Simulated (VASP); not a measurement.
VASP runs on YN (rock salt) share one base input (PBE GGA, plane waves, VASP's PBE PAW potentials (set 64)) and change the settings named in each case.

**INCAR**
```
! general
SYSTEM   =  YN
PREC     =  Accurate
ENCUT    =  520
LREAL    =  .FALSE.
LASPH    =  .TRUE.

! electronic loop
EDIFF    =  1E-6
NELM     =  100
ALGO     =  Normal
LMAXMIX  =  4

! smearing
ISMEAR   =  0
SIGMA    =  0.05

! functional
GGA      =  PE

! ions
ISIF     =  2

! output
LWAVE    =  .FALSE.
LCHARG   =  .FALSE.
```

### KPOINTS
```
Automatic mesh
0
Gamma
8 8 8
0 0 0
```

File POSCAR:
```
YN
2.5015070
  0.0000000000   0.9624222519   0.9913668041
  1.0000000000   0.0000000000   0.9913668041
  1.0000000000   0.9624222519   0.0000000000
Y N
1 1
direct
  0.0000000000   0.0000000000   0.0000000000
  0.4947220000   0.5052780000   0.5052780000
```

POTCAR, in this order: Y_sv N (PBE.64 set). Program: vasp_std.

| change | E(σ→0) (eV/atom) | pressure (GPa) | largest force (eV/Å) | −TS (eV) | irreducible k-points |
|---|---|---|---|---|---|
| base run | -9.1042 | -1.54 | 0.006 | 0.0000 | 95 |
| KPOINTS 2×2×2 Γ-centred mesh | -8.5885 | 0.73 | 0.856 | -0.0152 | 5 |
| KPOINTS 4×4×4 Γ-centred mesh | -9.0775 | -1.05 | 0.108 | -0.0007 | 18 |
| KPOINTS 5×5×5 Γ-centred mesh | -9.0951 | -1.29 | 0.050 | 0.0000 | 27 |
| KPOINTS 6×6×6 Γ-centred mesh | -9.1010 | -1.44 | 0.024 | -0.0001 | 46 |
| KPOINTS 7×7×7 Γ-centred mesh | -9.1032 | -1.50 | 0.013 | 0.0000 | 64 |
| KPOINTS 9×9×9 Γ-centred mesh | -9.1046 | -1.56 | 0.003 | 0.0000 | 125 |
| KPOINTS 11×11×11 Γ-centred mesh | -9.1050 | -1.58 | 0.001 | 0.0000 | 216 |

Left out are runs that ran out of time, are held back, or changed the cell or the kind of run, fixed moments of cells without a moment, rows past the twelfth, gaps on odd meshes, pressures of charged cells and columns that move by less than the noise.

The compound is YN in the rock salt structure. The cell was not relaxed at this level, it is distorted from the ideal structure.
